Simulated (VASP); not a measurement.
Calculation: PBEsol GGA, VASP's PBE PAW potentials (set 64) (plane waves; VASP).

VASP ran on this input.

### POSCAR
```
SrSe
1
    0.0000000000     3.1029075184     3.1029075184
    3.1029075184     0.0000000000     3.1029075184
    3.1029075184     3.1029075184     0.0000000000
Sr Se
1 1
Direct
  0.0000000000   0.0000000000   0.0000000000
  0.5000000000   0.5000000000   0.5000000000
```

### KPOINTS
```
k-points along high-symmetry lines
15
Line-mode
Reciprocal
  0.000000   0.000000   0.000000 ! GAMMA
  0.500000   0.000000   0.500000 ! X

  0.500000   0.000000   0.500000 ! X
  0.625000   0.250000   0.625000 ! U

  0.375000   0.375000   0.750000 ! K
  0.000000   0.000000   0.000000 ! GAMMA

  0.000000   0.000000   0.000000 ! GAMMA
  0.500000   0.500000   0.500000 ! L

  0.500000   0.500000   0.500000 ! L
  0.500000   0.250000   0.750000 ! W

  0.500000   0.250000   0.750000 ! W
  0.500000   0.000000   0.500000 ! X
```

**INCAR**
```
ALGO = Normal   ! blocked Davidson
SYSTEM = SrSe
PREC = Accurate
GGA = PS
ENCUT = 520
ISMEAR = 0
LCHARG = .False.
NELM = 100
LASPH = .True.
LREAL = .False.   ! projection in real space or not
LWAVE = .False.
LMAXMIX = 4   ! l cut-off of mixed one-centre charges
LORBIT = 11   ! lm-projected
ICHARG = 11   ! fixed density
SIGMA = 0.05   ! width (eV)
EDIFF = 1E-7
```

POTCAR, in this order: Sr_sv Se (PBE.64 set). Program: vasp_std. Read from the step before: CHGCAR.

Output of the run:

**OSZICAR**
```
       N       E                     dE             d eps       ncg     rms          rms(c)
DAV:   1     0.711659894387E+02    0.71166E+02   -0.74979E+03  2160   0.120E+03
DAV:   2    -0.385058201745E+01   -0.75017E+02   -0.69790E+02  2572   0.211E+02
DAV:   3    -0.842697984574E+01   -0.45764E+01   -0.44355E+01  3032   0.457E+01
DAV:   4    -0.860547955753E+01   -0.17850E+00   -0.17832E+00  3208   0.845E+00
DAV:   5    -0.860776591343E+01   -0.22864E-02   -0.22861E-02  2936   0.934E-01
DAV:   6    -0.860780697770E+01   -0.41064E-04   -0.41064E-04  3096   0.925E-02
DAV:   7    -0.860780716997E+01   -0.19227E-06   -0.19227E-06  2916   0.836E-03
DAV:   8    -0.860780717187E+01   -0.18958E-08   -0.19203E-08  1980   0.819E-04
   1 F= -.86078072E+01 E0= -.86078072E+01  d E =-.154876E-18
```

**OUTCAR**
```
 val. band max:        1.6283142461   @ k =   0.0000   0.0000   0.0000

 cond. band min:       3.6542498916   @ k =   0.5000   0.0000   0.5000



 k-point     1 :       0.0000    0.0000    0.0000
  band No.  band energies     occupation
      1     -32.1723      2.00000
      2     -14.1727      2.00000
      3     -14.1727      2.00000
      4     -14.1727      2.00000
      5      -9.7334      2.00000
      6       1.6283      2.00000
      7       1.6283      2.00000
      8       1.6283      2.00000
      9       4.5306      0.00000
     10       5.5414      0.00000
     11       5.5414      0.00000
     12       5.5414      0.00000

 k-point     2 :       0.0357    0.0000    0.0357
  band No.  band energies     occupation
      1     -32.1721      2.00000
      2     -14.1773      2.00000
      3     -14.1737      2.00000
      4     -14.1737      2.00000
      5      -9.7216      2.00000
      6       1.5156      2.00000
      7       1.6121      2.00000
      8       1.6121      2.00000
      9       4.6232      0.00000
     10       5.5010      0.00000
     11       5.5937      0.00000
     12       5.5937      0.00000

 k-point     3 :       0.0714    0.0000    0.0714
  band No.  band energies     occupation
      1     -32.1715      2.00000
      2     -14.1904      2.00000
      3     -14.1764      2.00000
      4     -14.1764      2.00000
      5      -9.6875      2.00000
      6       1.2335      2.00000
      7       1.5666      2.00000
      8       1.5666      2.00000
      9       4.8383      0.00000
     10       5.3875      0.00000
     11       5.7465      0.00000
     12       5.7465      0.00000

 k-point     4 :       0.1071    0.0000    0.1071
  band No.  band energies     occupation
      1     -32.1704      2.00000
      2     -14.2104      2.00000
      3     -14.1809      2.00000
      4     -14.1809      2.00000
      5      -9.6359      2.00000
      6       0.8809      2.00000
      7       1.5002      2.00000
...
```

The density is held fixed in this step, so its total energy and stress have no physical meaning.

The compound is SrSe in the rock salt structure. It was relaxed first.
